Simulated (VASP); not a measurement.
Method: r2SCAN meta-GGA, VASP's PBE PAW potentials (set 64) (plane waves; VASP).

Input for VASP

KPOINTS:
```
Automatic mesh
0
G
5 5 7
0 0 0
```

File POSCAR:
```
TlPt
1.0
  6.1653408918   0.0000000000   0.0000000000
 -3.0826704459   5.3393413272   0.0000000000
  0.0000000000   0.0000000000   4.1429526499
Tl Pt
3 3
Cart
  3.0826704459   0.0000000000   0.0000000000
  1.5413352229   2.6696706636   0.0000000000
  4.6240056688   2.6696706636   0.0000000000
  6.1653408918   0.0000000000   0.0000000000
 -0.0000030827   3.5595626646   2.0714763249
  3.0826735286   1.7797786626   2.0714763249
```

INCAR:
```
NSW = 60   # most ionic steps
NELM = 100
ENCUT = 400
ISMEAR = 1
SIGMA = 0.1   # width (eV)
EDIFF = 1E-6   # SCF stop (eV)
LMIXTAU = .TRUE.
PREC = Accurate
LMAXMIX = 6
EDIFFG = -0.02   # ionic stop
LREAL = .FALSE.   # projection in real space or not
LASPH = .TRUE.   # aspherical one-centre terms
ISIF = 3   # ions, shape and volume
LWAVE = .FALSE.
METAGGA = R2SCAN
LCHARG = .FALSE.
ALGO = Normal   # blocked Davidson
IBRION = 2   # conjugate gradients
SYSTEM = TlPt
```

POTCAR, in this order: Tl_d Pt (PBE.64 set). Program: vasp_std.

Output

OUTCAR:
```
 ion  position               nearest neighbor table
   1  0.500  0.000  0.000-   5 2.73   6 2.73   5 2.73   6 2.73   2 3.08   3 3.08   2 3.08   3 3.08
                             4 3.08   4 3.08
   2  0.500  0.500  0.000-   5 2.73   6 2.73   5 2.73   6 2.73   1 3.08   4 3.08   1 3.08   4 3.08
                             3 3.08   3 3.08
   3  0.000  0.500  0.000-   5 2.73   6 2.73   5 2.73   6 2.73   1 3.08   4 3.08   4 3.08   1 3.08
                             2 3.08   2 3.08
   4  0.000  0.000  0.000-   2 3.08   3 3.08   3 3.08   2 3.08   1 3.08   1 3.08
   5  0.333  0.667  0.500-   1 2.73   1 2.73   3 2.73   3 2.73   2 2.73   2 2.73
   6  0.667  0.333  0.500-   1 2.73   1 2.73   3 2.73   3 2.73   2 2.73   2 2.73
  LATTYP: Found a hexagonal cell.
 ALAT       =     6.1653408918
 C/A-ratio  =     0.6719746276
 Subroutine PRICEL returns:
 Original cell was already a primitive cell.
 Subroutine GETGRP returns: Found 24 space group operations
The static configuration has the point symmetry D_6h.
The dynamic configuration has the point symmetry D_6h.
 Subroutine INISYM returns: Found 24 space group operations
 Subroutine IBZKPT returns following result:
 Found     20 irreducible k-points:

 Following reciprocal coordinates:
            Coordinates               Weight
  0.000000  0.000000  0.000000      1.000000
  0.200000  0.000000  0.000000      6.000000
  0.400000  0.000000  0.000000      6.000000
  0.200000  0.200000  0.000000      6.000000
  0.400000  0.200000  0.000000      6.000000
  0.000000  0.000000  0.142857      2.000000
  0.200000  0.000000  0.142857     12.000000
  0.400000  0.000000  0.142857     12.000000
  0.200000  0.200000  0.142857     12.000000
  0.400000  0.200000  0.142857     12.000000
  0.000000  0.000000  0.285714      2.000000
  0.200000  0.000000  0.285714     12.000000
  0.400000  0.000000  0.285714     12.000000
  0.200000  0.200000  0.285714     12.000000
  0.400000  0.200000  0.285714     12.000000
  0.000000  0.000000  0.428571      2.000000
  0.200000  0.000000  0.428571     12.000000
  0.400000  0.000000  0.428571     12.000000
  0.200000  0.200000  0.428571     12.000000
  0.400000  0.200000  0.428571     12.000000
   k-points           NKPTS =     20   k-points in BZ     NKDIM =     20   number of bands    NBANDS=     41
   number of dos      NEDOS =    301   number of ions     NIONS =      6
   total plane-waves  NPLWV =  44800
   dimension x,y,z NGX =    40 NGY =   40 NGZ =   28
   dimension x,y,z NGXF=    80 NGYF=   80 NGZF=   56
   ions per type =               3   3
   PREC   = accura    normal or accurate (medium, high low for compatibility)
   ISTART =      0    job   : 0-new  1-cont  2-samecut
   ICHARG =      2    charge: 1-file 2-atom 10-const
   ISPIN  =      1    spin polarized calculation?
   LNONCOLLINEAR =      F non collinear calculations
   LSORBIT =      F    spin-orbit coupling
   INIWAV =      1    electr: 0-lowe 1-rand  2-diag
   ENCUT  =  400.0 eV  29.40 Ry    5.42 a.u.  10.05 10.05  6.76*2*pi/ulx,y,z
   NELM   =    100;   NELMIN=  2; NELMDL= -5     # of ELM steps
   EDIFF  = 0.1E-05   stopping-criterion for ELM
   LREAL  =      F    real-space projection
   NLSPLINE    = F    spline interpolate recip. space projectors
   LMAXMIX     =    6 max onsite mixed and CHGCAR
   VOSKOWN=      0    Vosko Wilk Nusair interpolation
   EDIFFG = -.2E-01   stopping-criterion for IOM
   NSW    =     60    number of steps for IOM
   NBLOCK =      1;   KBLOCK =     60    inner block; outer block
   IBRION =      2    ionic relax: 0-MD 1-quasi-New 2-CG
   NFREE  =      1    steps in history (QN), initial steepest desc. (CG)
   ISIF   =      3    stress and relaxation
   ISYM   =      2    0-nonsym 1-usesym 2-fastsym
   TEIN   =    0.0    initial temperature
   TEBEG  =    0.0;   TEEND  =   0.0 temperature during run
   SMASS  =  -3.00    Nose mass-parameter (am)
   PSTRESS=    0.0 pullay stress
...
```

### OSZICAR
```
...
DAV:  19    -0.310919122196E+03   -0.23185E-04   -0.99269E-05  1738   0.519E-02    0.268E-02
DAV:  20    -0.310919141280E+03   -0.19084E-04   -0.20335E-05  1744   0.239E-02    0.118E-02
DAV:  21    -0.310919135121E+03    0.61595E-05   -0.55740E-06  1533   0.128E-02    0.380E-03
DAV:  22    -0.310919144078E+03   -0.89569E-05   -0.71182E-06  1676   0.146E-02    0.100E-03
DAV:  23    -0.310919144656E+03   -0.57787E-06   -0.26508E-07   868   0.305E-03
   1 F= -.31091914E+03 E0= -.31091863E+03  d E =-.310919E+03
       N       E                     dE             d eps       ncg     rms          rms(c)
DAV:   1    -0.313720687472E+03   -0.28015E+01   -0.54206E+01  1647   0.477E+01    0.102E+01
DAV:   2    -0.311170905779E+03    0.25498E+01   -0.89974E+00  1644   0.164E+01    0.406E+00
DAV:   3    -0.310974390336E+03    0.19652E+00   -0.71499E-01  1662   0.542E+00    0.305E+00
DAV:   4    -0.310951849131E+03    0.22541E-01   -0.20446E-01  1648   0.256E+00    0.213E+00
DAV:   5    -0.310953375988E+03   -0.15269E-02   -0.12120E-01  1749   0.161E+00    0.155E+00
DAV:   6    -0.310934764551E+03    0.18611E-01   -0.38198E-02  1771   0.103E+00    0.313E-01
DAV:   7    -0.310945957155E+03   -0.11193E-01   -0.11665E-02  1661   0.529E-01    0.719E-02
DAV:   8    -0.310946162867E+03   -0.20571E-03   -0.91491E-04  1660   0.148E-01    0.384E-02
DAV:   9    -0.310946451237E+03   -0.28837E-03   -0.32497E-04  1700   0.877E-02    0.175E-02
DAV:  10    -0.310946455910E+03   -0.46731E-05   -0.26692E-05  1795   0.251E-02    0.513E-03
DAV:  11    -0.310946461940E+03   -0.60298E-05   -0.42441E-06  1542   0.989E-03    0.301E-03
DAV:  12    -0.310946459708E+03    0.22317E-05   -0.64069E-07   930   0.470E-03    0.157E-03
DAV:  13    -0.310946461423E+03   -0.17148E-05   -0.48022E-07   858   0.334E-03    0.483E-04
DAV:  14    -0.310946460034E+03    0.13892E-05   -0.74735E-08   856   0.150E-03    0.308E-04
DAV:  15    -0.310946460747E+03   -0.71349E-06   -0.14143E-08   853   0.698E-04
   2 F= -.31094646E+03 E0= -.31094658E+03  d E =-.273161E-01
       N       E                     dE             d eps       ncg     rms          rms(c)
DAV:   1    -0.311409853891E+03   -0.46339E+00   -0.85165E+00  1646   0.185E+01    0.394E+00
DAV:   2    -0.311003380268E+03    0.40647E+00   -0.15233E+00  1644   0.677E+00    0.136E+00
DAV:   3    -0.310973238205E+03    0.30142E-01   -0.19379E-01  1685   0.264E+00    0.119E+00
DAV:   4    -0.310967476012E+03    0.57622E-02   -0.70704E-02  1645   0.131E+00    0.784E-01
DAV:   5    -0.310965115545E+03    0.23605E-02   -0.12057E-02  1709   0.650E-01    0.544E-01
DAV:   6    -0.310963503264E+03    0.16123E-02   -0.33927E-03  1752   0.287E-01    0.913E-02
DAV:   7    -0.310965126631E+03   -0.16234E-02   -0.94379E-04  1669   0.152E-01    0.385E-02
DAV:   8    -0.310965150533E+03   -0.23902E-04   -0.10386E-04  1741   0.481E-02    0.157E-02
DAV:   9    -0.310965151084E+03   -0.55097E-06   -0.69888E-05  1680   0.421E-02    0.537E-03
DAV:  10    -0.310965168517E+03   -0.17433E-04   -0.54265E-06  1519   0.132E-02    0.241E-03
DAV:  11    -0.310965168586E+03   -0.68433E-07   -0.50137E-07   944   0.368E-03
   3 F= -.31096517E+03 E0= -.31096482E+03  d E =-.460239E-01
       N       E                     dE             d eps       ncg     rms          rms(c)
DAV:   1    -0.311145846635E+03   -0.18068E+00   -0.72314E+00  1643   0.150E+01    0.199E+00
DAV:   2    -0.311024890442E+03    0.12096E+00   -0.49309E-01  1753   0.409E+00    0.153E+00
DAV:   3    -0.311003453877E+03    0.21437E-01   -0.19830E-01  1648   0.234E+00    0.765E-01
DAV:   4    -0.310995712305E+03    0.77416E-02   -0.39607E-02  1657   0.110E+00    0.349E-01
DAV:   5    -0.310994315206E+03    0.13971E-02   -0.62898E-03  1798   0.435E-01    0.158E-01
DAV:   6    -0.310994072532E+03    0.24267E-03   -0.18186E-03  1679   0.227E-01    0.503E-02
DAV:   7    -0.310994545301E+03   -0.47277E-03   -0.87358E-04  1650   0.146E-01    0.228E-02
DAV:   8    -0.310994610567E+03   -0.65266E-04   -0.74101E-05  1681   0.438E-02    0.892E-03
DAV:   9    -0.310994622215E+03   -0.11648E-04   -0.17990E-05  1751   0.209E-02    0.510E-03
DAV:  10    -0.310994619649E+03    0.25663E-05   -0.41403E-06  1455   0.101E-02    0.190E-03
DAV:  11    -0.310994622675E+03   -0.30261E-05   -0.35093E-07   861   0.308E-03    0.779E-04
DAV:  12    -0.310994621580E+03    0.10953E-05   -0.64039E-08   826   0.134E-03    0.292E-04
DAV:  13    -0.310994622562E+03   -0.98242E-06   -0.31183E-08   821   0.978E-04
   4 F= -.31099462E+03 E0= -.31099490E+03  d E =-.294540E-01
       N       E                     dE             d eps       ncg     rms          rms(c)
DAV:   1    -0.311658589001E+03   -0.66397E+00   -0.30762E+01  1647   0.309E+01    0.417E+00
DAV:   2    -0.311169959570E+03    0.48863E+00   -0.22850E+00  1729   0.774E+00    0.319E+00
DAV:   3    -0.311062352980E+03    0.10761E+00   -0.83451E-01  1660   0.490E+00    0.156E+00
DAV:   4    -0.311033919594E+03    0.28433E-01   -0.15299E-01  1675   0.211E+00    0.696E-01
DAV:   5    -0.311027581127E+03    0.63385E-02   -0.29769E-02  1806   0.906E-01    0.332E-01
DAV:   6    -0.311026890757E+03    0.69037E-03   -0.87984E-03  1659   0.475E-01    0.984E-02
DAV:   7    -0.311028676531E+03   -0.17858E-02   -0.35759E-03  1652   0.283E-01    0.478E-02
DAV:   8    -0.311029028510E+03   -0.35198E-03   -0.34232E-04  1663   0.910E-02    0.227E-02
DAV:   9    -0.311029051619E+03   -0.23109E-04   -0.75918E-05  1731   0.403E-02    0.919E-03
DAV:  10    -0.311029049484E+03    0.21350E-05   -0.16486E-05  1586   0.203E-02    0.379E-03
DAV:  11    -0.311029057939E+03   -0.84549E-05   -0.20486E-06  1195   0.730E-03    0.135E-03
DAV:  12    -0.311029056203E+03    0.17357E-05   -0.26469E-07   837   0.256E-03    0.615E-04
DAV:  13    -0.311029057744E+03   -0.15405E-05   -0.12606E-07   825   0.181E-03    0.213E-04
DAV:  14    -0.311029057035E+03    0.70905E-06   -0.18667E-08   823   0.676E-04
   5 F= -.31102906E+03 E0= -.31102941E+03  d E =-.638884E-01
       N       E                     dE             d eps       ncg     rms          rms(c)
DAV:   1    -0.311127050671E+03   -0.97993E-01   -0.48279E+00  1655   0.122E+01    0.156E+00
DAV:   2    -0.311045309946E+03    0.81741E-01   -0.24411E-01  1709   0.286E+00    0.109E+00
DAV:   3    -0.311038829223E+03    0.64807E-02   -0.11295E-01  1670   0.158E+00    0.633E-01
DAV:   4    -0.311032271297E+03    0.65579E-02   -0.29605E-02  1716   0.882E-01    0.265E-01
DAV:   5    -0.311031535642E+03    0.73565E-03   -0.46262E-03  1773   0.347E-01    0.119E-01
DAV:   6    -0.311031328989E+03    0.20665E-03   -0.12208E-03  1682   0.184E-01    0.387E-02
DAV:   7    -0.311031678146E+03   -0.34916E-03   -0.62736E-04  1653   0.121E-01    0.176E-02
DAV:   8    -0.311031729187E+03   -0.51041E-04   -0.49245E-05  1674   0.352E-02    0.672E-03
DAV:   9    -0.311031737248E+03   -0.80618E-05   -0.11124E-05  1732   0.165E-02    0.377E-03
DAV:  10    -0.311031734705E+03    0.25438E-05   -0.23551E-06  1196   0.754E-03    0.145E-03
DAV:  11    -0.311031736897E+03   -0.21927E-05   -0.22395E-07   826   0.235E-03    0.582E-04
DAV:  12    -0.311031736224E+03    0.67337E-06   -0.51550E-08   823   0.110E-03
   6 F= -.31103174E+03 E0= -.31103203E+03  d E =-.665676E-01
       N       E                     dE             d eps       ncg     rms          rms(c)
DAV:   1    -0.311033197130E+03   -0.14602E-02   -0.71390E-02  1655   0.148E+00    0.188E-01
DAV:   2    -0.311031984131E+03    0.12130E-02   -0.35024E-03  1717   0.355E-01    0.130E-01
DAV:   3    -0.311031898727E+03    0.85404E-04   -0.16567E-03  1669   0.186E-01    0.759E-02
DAV:   4    -0.311031800073E+03    0.98654E-04   -0.42547E-04  1734   0.108E-01    0.312E-02
DAV:   5    -0.311031786727E+03    0.13346E-04   -0.67892E-05  1773   0.414E-02    0.138E-02
DAV:   6    -0.311031789106E+03   -0.23787E-05   -0.16298E-05  1674   0.212E-02    0.450E-03
DAV:   7    -0.311031788477E+03    0.62928E-06   -0.86625E-06  1636   0.143E-02
   7 F= -.31103179E+03 E0= -.31103212E+03  d E =-.666199E-01
```

OUTCAR:
```
------------------------ aborting loop because EDIFF is reached ----------------------------------------
  FORCE on cell =-STRESS in cart. coord.  units (eV):
  Direction    XX          YY          ZZ          XY          YZ          ZX
  --------------------------------------------------------------------------------------
  Total        0.0611152      0.0611152      0.0802476      0.0000000     -0.0000000      0.0000000
  in kB        0.6825953      0.6825952      0.8962850      0.0000000     -0.0000000      0.0000000
  external PRESSURE =       0.7538252 kB  Pullay stress =       0.0000000 kB
  volume of cell :      143.45
      direct lattice vectors                 reciprocal lattice vectors
     6.454006293  0.000000000  0.000000000     0.154942520  0.089456115 -0.000000000
    -3.227003146  5.589332825 -0.000000000     0.000000000  0.178912230 -0.000000000
     0.000000000  0.000000000  3.976558371     0.000000000  0.000000000  0.251473739
 POSITION                                       TOTAL-FORCE (eV/Angst)
 -----------------------------------------------------------------------------------
      3.22700      0.00000      0.00000         0.000000     -0.000000     -0.000000
      1.61350      2.79467     -0.00000         0.000000     -0.000000     -0.000000
     -1.61350      2.79467     -0.00000         0.000000     -0.000000     -0.000000
      0.00000      0.00000      0.00000         0.000000      0.000000     -0.000000
     -0.00000      3.72622      1.98828        -0.000000      0.000000     -0.000000
      3.22701      1.86311      1.98828         0.000000     -0.000000      0.000000
 -----------------------------------------------------------------------------------
    total drift:                               -0.000000      0.000000      0.000000
  FREE ENERGIE OF THE ION-ELECTRON SYSTEM (eV)
  ---------------------------------------------------
  free  energy   TOTEN  =      -311.0317884768 eV

  energy  without entropy=     -311.0327803892  energy(sigma->0) =     -311.03211911

 reached required accuracy - stopping structural energy minimisation
```
(Selected blocks of OUTCAR.)

### CONTCAR
```
TlPt
   1.00000000000000
     6.4540062927068567    0.0000000000000000    0.0000000000000000
    -3.2270031463534283    5.5893328253382615   -0.0000000000000000
     0.0000000000000000    0.0000000000000000    3.9765583710542587
  Tl              Pt
     3     3
Direct
     0.5000000000000000    0.0000000000000000    0.0000000000000000
     0.5000000000000000    0.5000000000000000    0.0000000000000000
     0.0000000000000000    0.5000000000000000    0.0000000000000000
     0.0000000000000000    0.0000000000000000    0.0000000000000000
     0.3333330000000032    0.6666669999999968    0.5000000000000000
     0.6666669999999968    0.3333330000000032    0.5000000000000000
```

Energy and stress use the plane-wave basis of the starting cell.

The starting cell comes from a TlPt entry (P6/mmm) of the Crystallography Open Database, but its sites are swapped: Tl is on the kagome sites and Pt on the others, while real TlPt (CoSn type) has Pt on the kagome sites. The arrangement is thus hypothetical, and its relaxed cell (a = 6.454 Å, c = 3.977 Å) is far from the entry's (a = 5.605 Å, c = 4.639 Å). That difference is no measure of r2SCAN's error for TlPt. Symmetry was kept, so distortions that lower it aren't found. The start is the result of an earlier pass. The electron count is odd and the run is not spin-polarised, which forces a metal.
